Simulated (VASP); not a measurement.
OSZICAR of a VASP run on BaSi2 (space group P-3m1):

File OSZICAR:
```
       N       E                     dE             d eps       ncg     rms          rms(c)
DAV:   1     0.324400042351E+02    0.32440E+02   -0.68259E+03  1300   0.100E+03
DAV:   2    -0.449123112553E+02   -0.77352E+02   -0.74243E+02  1734   0.175E+02
DAV:   3    -0.488229817226E+02   -0.39107E+01   -0.38645E+01  1817   0.403E+01
DAV:   4    -0.488939574918E+02   -0.70976E-01   -0.70947E-01  1646   0.582E+00
DAV:   5    -0.488960701742E+02   -0.21127E-02   -0.21126E-02  1937   0.731E-01    0.742E+00
DAV:   6    -0.456419748279E+02    0.32541E+01   -0.10503E+00  1742   0.677E+00    0.444E+00
DAV:   7    -0.442666288985E+02    0.13753E+01   -0.11059E+00  1475   0.953E+00    0.127E+00
DAV:   8    -0.446480161503E+02   -0.38139E+00   -0.91549E-01  1460   0.769E+00    0.890E-01
DAV:   9    -0.450827173833E+02   -0.43470E+00   -0.43676E-01  1330   0.606E+00    0.398E-01
DAV:  10    -0.451132530202E+02   -0.30536E-01   -0.14743E-02  1540   0.112E+00    0.284E-01
DAV:  11    -0.451146082833E+02   -0.13553E-02   -0.90383E-03  1370   0.111E+00    0.652E-02
DAV:  12    -0.451184386768E+02   -0.38304E-02   -0.36475E-03  1663   0.436E-01    0.333E-02
DAV:  13    -0.451191628004E+02   -0.72412E-03   -0.29320E-04  1510   0.145E-01    0.233E-02
DAV:  14    -0.451197016275E+02   -0.53883E-03   -0.11622E-04  1465   0.111E-01    0.149E-02
DAV:  15    -0.451198138141E+02   -0.11219E-03   -0.87325E-05  1390   0.990E-02    0.860E-03
DAV:  16    -0.451198083254E+02    0.54886E-05   -0.24721E-05  1440   0.431E-02    0.227E-03
DAV:  17    -0.451198187806E+02   -0.10455E-04   -0.81362E-06  1415   0.287E-02    0.169E-03
DAV:  18    -0.451198191114E+02   -0.33081E-06   -0.65674E-07  1000   0.675E-03
   1 F= -.45119819E+02 E0= -.45120014E+02  d E =-.451198E+02
       N       E                     dE             d eps       ncg     rms          rms(c)
DAV:   1    -0.452331305460E+02   -0.11331E+00   -0.43103E+00  1335   0.153E+01    0.171E+00
DAV:   2    -0.451702362410E+02    0.62894E-01   -0.18868E-01  1565   0.349E+00    0.906E-01
DAV:   3    -0.451389719757E+02    0.31264E-01   -0.10675E-01  1599   0.260E+00    0.199E-01
DAV:   4    -0.451488762392E+02   -0.99043E-02   -0.14736E-02  1560   0.102E+00    0.134E-01
DAV:   5    -0.451490224482E+02   -0.14621E-03   -0.10373E-03  1605   0.242E-01    0.114E-01
DAV:   6    -0.451491713321E+02   -0.14888E-03   -0.93150E-04  1701   0.190E-01    0.247E-02
DAV:   7    -0.451492631817E+02   -0.91850E-04   -0.22204E-04  1430   0.133E-01    0.211E-02
DAV:   8    -0.451493567696E+02   -0.93588E-04   -0.11667E-04  1635   0.729E-02    0.165E-02
DAV:   9    -0.451493602520E+02   -0.34825E-05   -0.19669E-05  1465   0.431E-02    0.303E-03
DAV:  10    -0.451493664175E+02   -0.61654E-05   -0.99089E-06  1374   0.311E-02    0.207E-03
DAV:  11    -0.451493705574E+02   -0.41399E-05   -0.12723E-06   994   0.111E-02    0.101E-03
DAV:  12    -0.451493703437E+02    0.21370E-06   -0.32548E-07   710   0.458E-03
   2 F= -.45149370E+02 E0= -.45149560E+02  d E =-.295512E-01
       N       E                     dE             d eps       ncg     rms          rms(c)
DAV:   1    -0.451493740205E+02   -0.34632E-05   -0.95971E-05  1335   0.724E-02    0.817E-03
DAV:   2    -0.451493720018E+02    0.20187E-05   -0.39225E-06  1515   0.163E-02    0.427E-03
DAV:   3    -0.451493714252E+02    0.57666E-06   -0.21216E-06   957   0.120E-02
   3 F= -.45149371E+02 E0= -.45149563E+02  d E =-.295523E-01
       N       E                     dE             d eps       ncg     rms          rms(c)
DAV:   1    -0.451644357291E+02   -0.15064E-01   -0.71468E-01  1410   0.562E+00    0.417E-01
DAV:   2    -0.451588828454E+02    0.55529E-02   -0.12539E-02  1635   0.791E-01    0.248E-01
DAV:   3    -0.451577049199E+02    0.11779E-02   -0.13200E-02  1520   0.920E-01    0.593E-02
DAV:   4    -0.451591591663E+02   -0.14542E-02   -0.15203E-03  1520   0.340E-01    0.412E-02
DAV:   5    -0.451591129343E+02    0.46232E-04   -0.11976E-04  1585   0.839E-02    0.294E-02
DAV:   6    -0.451591600349E+02   -0.47101E-04   -0.57045E-05  1550   0.614E-02    0.709E-03
DAV:   7    -0.451591762293E+02   -0.16194E-04   -0.12986E-05  1425   0.357E-02    0.477E-03
DAV:   8    -0.451591828585E+02   -0.66293E-05   -0.48188E-06  1530   0.187E-02    0.339E-03
DAV:   9    -0.451591840065E+02   -0.11480E-05   -0.50602E-06  1420   0.216E-02    0.899E-04
DAV:  10    -0.451591859214E+02   -0.19149E-05   -0.90619E-07   795   0.982E-03    0.460E-04
DAV:  11    -0.451591854444E+02    0.47704E-06   -0.13995E-07   705   0.378E-03
   4 F= -.45159185E+02 E0= -.45159383E+02  d E =-.981402E-02
       N       E                     dE             d eps       ncg     rms          rms(c)
DAV:   1    -0.451637855368E+02   -0.45996E-02   -0.32108E-01  1420   0.377E+00    0.280E-01
DAV:   2    -0.451612269722E+02    0.25586E-02   -0.56532E-03  1630   0.531E-01    0.166E-01
DAV:   3    -0.451607000761E+02    0.52690E-03   -0.59821E-03  1525   0.620E-01    0.401E-02
DAV:   4    -0.451613476054E+02   -0.64753E-03   -0.69704E-04  1475   0.230E-01    0.277E-02
DAV:   5    -0.451613255671E+02    0.22038E-04   -0.59020E-05  1575   0.592E-02    0.198E-02
DAV:   6    -0.451613502798E+02   -0.24713E-04   -0.25813E-05  1550   0.418E-02    0.477E-03
DAV:   7    -0.451613567863E+02   -0.65064E-05   -0.60501E-06  1415   0.245E-02    0.317E-03
DAV:   8    -0.451613602725E+02   -0.34862E-05   -0.21418E-06  1035   0.125E-02    0.223E-03
DAV:   9    -0.451613601928E+02    0.79698E-07   -0.25603E-06  1280   0.148E-02
   5 F= -.45161360E+02 E0= -.45161662E+02  d E =-.119888E-01
       N       E                     dE             d eps       ncg     rms          rms(c)
DAV:   1    -0.451635742994E+02   -0.22140E-02   -0.44661E-02  1315   0.121E+00    0.723E-02
DAV:   2    -0.451636927810E+02   -0.11848E-03   -0.11597E-03  1735   0.216E-01    0.363E-02
DAV:   3    -0.451636929393E+02   -0.15825E-06   -0.36042E-05  1603   0.499E-02    0.225E-02
DAV:   4    -0.451636969067E+02   -0.39674E-05   -0.28964E-05  1610   0.407E-02    0.619E-03
DAV:   5    -0.451636964543E+02    0.45236E-06   -0.10114E-05  1475   0.275E-02    0.275E-03
DAV:   6    -0.451636978055E+02   -0.13511E-05   -0.49992E-06  1390   0.198E-02    0.138E-03
DAV:   7    -0.451636981828E+02   -0.37729E-06   -0.59433E-07   715   0.745E-03
   6 F= -.45163698E+02 E0= -.45164087E+02  d E =-.233799E-02
       N       E                     dE             d eps       ncg     rms          rms(c)
DAV:   1    -0.451646044428E+02   -0.90664E-03   -0.57199E-02  1315   0.137E+00    0.824E-02
DAV:   2    -0.451647651393E+02   -0.16070E-03   -0.15329E-03  1753   0.247E-01    0.409E-02
DAV:   3    -0.451647698224E+02   -0.46831E-05   -0.41959E-05  1598   0.549E-02    0.262E-02
DAV:   4    -0.451647742439E+02   -0.44215E-05   -0.34582E-05  1645   0.447E-02    0.640E-03
DAV:   5    -0.451647737979E+02    0.44603E-06   -0.10642E-05  1505   0.273E-02    0.350E-03
DAV:   6    -0.451647753626E+02   -0.15647E-05   -0.44766E-06  1375   0.182E-02    0.143E-03
DAV:   7    -0.451647756013E+02   -0.23876E-06   -0.74218E-07   705   0.813E-03
   7 F= -.45164776E+02 E0= -.45165203E+02  d E =-.341541E-02
```

Task: Which electronic solver shows in the log?

Result: It is blocked Davidson (ALGO = Normal, or the opening steps of other solvers). The INCAR had ALGO = Normal.

Task: Can the final energy be trusted as converged?

Result: Self-consistency was reached. It stopped with EDIFF = 1E-6, NELM = 100, NSW = 60 and EDIFFG = -0.02 after 7 ionic steps (r2SCAN meta-GGA, plane waves, VASP's PBE PAW potentials (set 64)). Energy and stress use the plane-wave basis of the starting cell.

The structure comes from a computed database's BaSi2 entry (P-3m1); how it stands against other phases isn't given here. This run relaxes it. Symmetry was kept, so distortions that lower it aren't found. This is the first relaxation pass; the cell grew from 74.1 to 77.3 Å^3.
